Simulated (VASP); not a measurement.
# CoCl2 (Fm-3m) in VASP: notebook

The runs below take CoCl2 through single point, with LDA+U.

Everything below comes from runs of VASP 6.6.1. Logs are shortened: lines on timing, memory, paths and dates and some standing lists are left out, and cuts for length are marked.

**1. The crystal as given**

It takes space group Fm-3m (No. 225, cubic). Conventional cell: a = 6.124 Å, b = 6.124 Å, c = 6.124 Å, α = 90.00°, β = 90.00°, γ = 90.00°. Around Co (site symmetry m-3m) lie 8 Cl at 2.65 Å. Cl (site symmetry -43m) has 4 Co at 2.65 Å as nearest neighbours.

The cell comes from a database or a generator and needn't be the stable form of this composition.

**2. Single point, LDA+U, collinear spin, ferromagnetic start**

File INCAR:

```
PREC = Accurate ; ENCUT = 520
EDIFF = 1E-7 ; ISMEAR = 0
SIGMA = 0.05 ; LREAL = F
LASPH = T ; NELM = 150
ALGO = Normal ; ISIF = 2
LWAVE = F ; LCHARG = T
ISPIN = 2 ; MAGMOM = 2 0 0
LORBIT = 11 ; NUPDOWN = 1
LMAXMIX = 4 ; LDAU = T
LDAUTYPE = 2 ; LDAUL = 2 -1
LDAUU = 7 0 ; LDAUJ = 0 0
LDAUPRINT = 1 ; GGA = CA
LELF = T ; LVHAR = T
NBANDS = 22
```

File KPOINTS:

```
Automatic mesh
0
Gamma
  5 5 5
```

File POSCAR:

```
CoCl2
1.0
    0.0000000000      3.0618623500      3.0618623500
    3.0618623500      0.0000000000      3.0618623500
    3.0618623500      3.0618623500      0.0000000000
Co Cl
1 2
Direct
    0.0000000000      0.0000000000      0.0000000000
    0.2500000000      0.2500000000      0.2500000000
    0.7500000000      0.7500000000      0.7500000000
```

Potentials or basis: VASP PAW LDA potentials, release 64 (Co, Cl).

The run is started by

```
cat potpaw_LDA.64/Co/POTCAR potpaw_LDA.64/Cl/POTCAR > POTCAR
mpirun -np 1 vasp_std > vasp.out
```

OUTCAR:

```text
PREC = Accurate
   ENCUT = 520
   EDIFF = 1E-7
   ISMEAR = 0
   LREAL = F
   LASPH = T
   NELM = 150
   ISIF = 2
   ISPIN = 2
   LORBIT = 11
   NUPDOWN = 1
   GGA = CA

 ion  position               nearest neighbor table
   1  0.000  0.000  0.000-   3 2.65   3 2.65   3 2.65   2 2.65   3 2.65   2 2.65   2 2.65   2 2.65

   2  0.250  0.250  0.250-   1 2.65   1 2.65   1 2.65   1 2.65
   3  0.750  0.750  0.750-   1 2.65   1 2.65   1 2.65   1 2.65

  LATTYP: Found a face centered cubic cell.
 ALAT       =     6.1237247000

  Lattice vectors:

 A1 = (   0.0000000000,   3.0618623500,   3.0618623500)
 A2 = (   3.0618623500,   0.0000000000,   3.0618623500)
 A3 = (   3.0618623500,   3.0618623500,   0.0000000000)

Analysis of symmetry for initial positions (statically):
=====================================================================
 Subroutine PRICEL returns:
 Original cell was already a primitive cell.

 Routine SETGRP: Setting up the symmetry group for a
 face centered cubic supercell.

 Subroutine GETGRP returns: Found 48 space group operations
 (whereof 48 operations were pure point group operations)
 out of a pool of 48 trial point group operations.

The static configuration has the point symmetry O_h .

Analysis of symmetry for dynamics (positions and initial velocities):
=====================================================================
 Subroutine PRICEL returns:
 Original cell was already a primitive cell.

 Routine SETGRP: Setting up the symmetry group for a
 face centered cubic supercell.

 Subroutine GETGRP returns: Found 48 space group operations
 (whereof 48 operations were pure point group operations)
 out of a pool of 48 trial point group operations.

The dynamic configuration has the point symmetry O_h .

Analysis of structural, dynamic, and magnetic symmetry:
=====================================================================
 Subroutine PRICEL returns:
 Original cell was already a primitive cell.

 Routine SETGRP: Setting up the symmetry group for a
 face centered cubic supercell.

 Subroutine GETGRP returns: Found 48 space group operations
 (whereof 48 operations were pure point group operations)
 out of a pool of 48 trial point group operations.

[... 168 lines left out ...]
  o =  0.9474  v =  0.0000  0.0000  0.0000  0.0000  0.0000  0.0000 -0.0000 -0.0977  0.0000  0.9952      0.0000  0.0000  0.0000  0.0000  0.0000  0.0000  0.0000  0.0000  0.0000  0.0000
  o =  0.9474  v =  0.0000  0.0000  0.0000  0.0000  0.0000  0.0000 -0.0000 -0.9952  0.0000 -0.0977      0.0000  0.0000  0.0000  0.0000  0.0000  0.0000  0.0000  0.0000  0.0000  0.0000
  o =  0.9508  v =  0.0000  0.0000 -0.9996  0.0000  0.0297  0.0000  0.0000  0.0000  0.0000  0.0000      0.0000  0.0000  0.0000  0.0000  0.0000  0.0000  0.0000  0.0000  0.0000  0.0000
  o =  0.9508  v =  0.0000 -0.0000  0.0297 -0.0000  0.9996  0.0000  0.0000  0.0000  0.0000  0.0000      0.0000  0.0000  0.0000  0.0000  0.0000  0.0000  0.0000  0.0000  0.0000  0.0000

 number of electron      22.9999994 magnetization       1.0000405

 Free energy of the ion-electron system (eV)
  ---------------------------------------------------
  ext. energy  EPLUGINS =         0.00000000
  ---------------------------------------------------
  free energy    TOTEN  =        -7.10143765 eV

  energy without entropy =       -7.09158124  energy(sigma->0) =       -7.09650945

 E-fermi :   6.5052     XC(G=0): -10.2560

 val. band max:        6.4770313988   @ k =  -0.4000   0.4000   0.2000
 cond. band min:       2.7960060328   @ k =  -0.4000   0.2000   0.0000
 fundamental gap:     -3.6810253660
 Fermi energy:         2.7560994050

 spin component 1

 k-point     1 :       0.0000    0.0000    0.0000
  band No.  band energies     occupation
      1     -12.3897      1.00000
      2     -10.0602      1.00000
      3      -1.4305      1.00000
      4      -1.4305      1.00000
      5      -1.4305      1.00000
      6       0.9517      1.00000
[... 239 lines left out ...]
     21      16.1452      0.00000
     22      16.6800      0.00000
 Fermi energy:         6.5051863187

 spin component 2

 k-point     1 :       0.0000    0.0000    0.0000
  band No.  band energies     occupation
      1     -12.6576      1.00000
      2     -10.3864      1.00000
      3      -0.7971      1.00000
      4      -0.7971      1.00000
      5      -0.7971      1.00000
      6       1.7005      1.00000
[... 239 lines left out ...]
     21      16.2045      0.00000
     22      16.6265      0.00000

------------------------ aborting loop because EDIFF is reached ----------------------------------------

  FORCE on cell =-STRESS in cart. coord.  units (eV):
  Direction    XX          YY          ZZ          XY          YZ          ZX
  --------------------------------------------------------------------------------------
  -------------------------------------------------------------------------------------
  Total       -2.6972754     -2.6972754     -2.6972754      0.0000000      0.0000000      0.0000000
  in kB      -75.2746765    -75.2746765    -75.2746765      0.0000000      0.0000000      0.0000000
  external PRESSURE =     -75.2746765 kB  Pullay stress =       0.0000000 kB

 VOLUME and BASIS-vectors are now :
 -----------------------------------------------------------------------------
  energy-cutoff  :      520.00
  volume of cell :       57.41
      direct lattice vectors                 reciprocal lattice vectors
     0.000000000  3.061862350  3.061862350    -0.163299307  0.163299307  0.163299307
     3.061862350  0.000000000  3.061862350     0.163299307 -0.163299307  0.163299307
     3.061862350  3.061862350  0.000000000     0.163299307  0.163299307 -0.163299307

 POSITION                                       TOTAL-FORCE (eV/Angst)
 -----------------------------------------------------------------------------------
      0.00000      0.00000      0.00000        -0.000000     -0.000000     -0.000000
      1.53093      1.53093      1.53093        -0.000000     -0.000000     -0.000000
      4.59279      4.59279      4.59279         0.000000      0.000000      0.000000
 -----------------------------------------------------------------------------------
    total drift:                                0.000000     -0.000000      0.000000

  FREE ENERGIE OF THE ION-ELECTRON SYSTEM (eV)
  ---------------------------------------------------
  free  energy   TOTEN  =        -7.1014376535 eV

  energy  without entropy=       -7.0915812438  energy(sigma->0) =       -7.09650945

 total charge

# of ion       s       p       d       tot
------------------------------------------
    1        0.195   0.190   7.513   7.898
    2        1.620   3.372   0.000   4.992
    3        1.620   3.372   0.000   4.992
--------------------------------------------------
tot          3.435   6.934   7.513  17.883

 magnetization (x)

# of ion       s       p       d       tot
------------------------------------------
    1        0.009   0.006   1.679   1.694
    2       -0.005  -0.265   0.000  -0.269
    3       -0.005  -0.265   0.000  -0.269
--------------------------------------------------
tot         -0.000  -0.523   1.679   1.156
```

OSZICAR:

```text
N       E                     dE             d eps       ncg     rms          rms(c)
DAV:   1     0.170899142655E+03    0.17090E+03   -0.98780E+03   880   0.996E+02
DAV:   2     0.104964826665E+02   -0.16040E+03   -0.14838E+03   962   0.246E+02
DAV:   3    -0.564959669701E+01   -0.16146E+02   -0.15794E+02  1084   0.855E+01
DAV:   4    -0.600890173101E+01   -0.35931E+00   -0.35831E+00  1042   0.131E+01
DAV:   5    -0.602064453943E+01   -0.11743E-01   -0.11740E-01  1238   0.237E+00    0.102E+01
DAV:   6    -0.756498813832E+01   -0.15443E+01   -0.96515E+00  1046   0.358E+01    0.105E+01
DAV:   7    -0.680552975055E+01    0.75946E+00   -0.36583E+00  1024   0.303E+01    0.465E+00
DAV:   8    -0.702412645301E+01   -0.21860E+00   -0.34954E-01  1170   0.453E+00    0.271E+00
DAV:   9    -0.708630578594E+01   -0.62179E-01   -0.61300E-02  1128   0.257E+00    0.118E+00
DAV:  10    -0.710002907238E+01   -0.13723E-01   -0.17655E-02  1298   0.132E+00    0.638E-01
DAV:  11    -0.710101381742E+01   -0.98475E-03   -0.14460E-02  1148   0.141E+00    0.197E-01
DAV:  12    -0.710124181138E+01   -0.22799E-03   -0.27561E-03  1358   0.431E-01    0.150E-01
DAV:  13    -0.710132355652E+01   -0.81745E-04   -0.19287E-04  1146   0.117E-01    0.521E-02
DAV:  14    -0.710142438649E+01   -0.10083E-03   -0.59329E-05  1134   0.638E-02    0.303E-02
DAV:  15    -0.710143748428E+01   -0.13098E-04   -0.23404E-05  1244   0.466E-02    0.544E-03
DAV:  16    -0.710143765705E+01   -0.17277E-06   -0.20983E-06  1054   0.114E-02    0.517E-03
DAV:  17    -0.710143765352E+01    0.35297E-08   -0.11821E-07   726   0.383E-03
   1 F= -.71014377E+01 E0= -.70965094E+01  d E =-.985641E-02  mag=     1.0000
```

It took 77 s on 1 thread of AMD EPYC, shared host; peak memory 0.13 GiB.

Results:

```
Free energy                                           : -7.1014 eV
Pressure                                              : -7.5 GPa
Net moment                                            : 1.00 μB per cell
Site moments                                          : Co +1.69; Cl -0.27 μB
Valence electrons inside the program's atomic spheres : Co 7.90; Cl 4.99
```

Eigenvalues of the final occupation matrices:
| site | spin | trace | eigenvalues |
| --- | --- | --- | --- |
| site 1 d | 1 | 4.61 | 0.90 0.90 0.90 0.95 0.95 |
| site 1 d | 2 | 2.93 | 0.34 0.34 0.34 0.95 0.95 |

Caveat: the total moment is fixed, so each spin has its own Fermi level; a cell with one magnetic atom can't hold antiferromagnetic order, which such compounds often take. The state reached can hang on the start; a lower one may exist.

**3. Single point, LDA+U, collinear spin, ferromagnetic start**

File INCAR:

```
SYSTEM = CoCl2
ALGO = Normal
EDIFF = 1E-6
ENCUT = 520
ISIF = 2
ISMEAR = 0
ISPIN = 2
LASPH = .True.
LCHARG = .False.
LDAU = .True.
LDAUJ = 0 0
LDAUL = 2 -1
LDAUPRINT = 1
LDAUTYPE = 2
LDAUU = 3 0
LMAXMIX = 4
LORBIT = 11
LREAL = .False.
LWAVE = .False.
MAGMOM = 2 0 0
NBANDS = 22
NELM = 100
PREC = Accurate
SIGMA = 0.05
```

File KPOINTS:

```
k-points
0
Gamma
  5 5 5
  0 0 0
```

POSCAR is that of step 2.

Potentials or basis: VASP PAW LDA potentials, release 64 (Co, Cl).

The run is started by

```
cat potpaw_LDA.64/Co/POTCAR potpaw_LDA.64/Cl/POTCAR > POTCAR
mpirun -np 1 vasp_std > vasp.out
```

Wall time 58 s (1 thread of AMD EPYC, shared host); peak memory 0.14 GiB.

The run converged. Its results:

| Quantity | Value |
| --- | --- |
| Free energy | -11.6817 eV |
| Pressure | -5.7 GPa |
| Band gap on the k mesh | 1.43 eV, direct |
| Net moment | 3.00 μB per cell |
| Site moments | Co +2.58; Cl +0.16 μB |
| Valence electrons inside the program's atomic spheres | Co 7.55; Cl 5.08 |

Levels at points of the mesh, in eV from the valence-band top:
Spin up:
```tsv
k point	band 9	band 10	band 11	band 12	band 13	band 14	band 15	band 16	band 17	band 18
(0.00, 0.00, 0.00)	-1.75	-1.75	-1.07	-1.07	-1.07	2.99	5.72	5.72	5.72	9.09
```
Spin down:
| k point | band 8 | band 9 | band 10 | band 11 | band 12 | band 13 |
| --- | --- | --- | --- | --- | --- | --- |
| (0.00, 0.00, 0.00) | -0.87 | -0.87 | -0.87 | 2.21 | 2.21 | 2.21 |

Eigenvalues of the final occupation matrices:
| site | spin | trace | eigenvalues |
| --- | --- | --- | --- |
| site 1 d | 1 | 4.83 | 0.95 0.95 0.98 0.98 0.98 |
| site 1 d | 2 | 2.27 | 0.13 0.13 0.13 0.94 0.94 |

Caveat: an odd mesh through Γ misses points on the zone boundary, where band edges often lie; a cell with one magnetic atom can't hold antiferromagnetic order, which such compounds often take.

(Continued in part 2 of 3.)
